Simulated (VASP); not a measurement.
All values below come from r2SCAN meta-GGA, VASP's PBE PAW potentials (set 64) (plane waves; VASP 6.6.1).

Gaps are without spin-orbit coupling. CoF2 was run ferromagnetic, though its true ground state is antiferromagnetic.

Problem. Order these relaxed crystals by band gap, smallest first: Li2S, Fm-3m (225); Tl3VSe4, I-43m (217); GaN, F-43m (216); CoF2, P4_2/mnm (136).

Solution. CoF2, P4_2/mnm (136) (1.62 eV), Tl3VSe4, I-43m (217) (1.82 eV), GaN, F-43m (216) (2.13 eV), Li2S, Fm-3m (225) (3.86 eV)
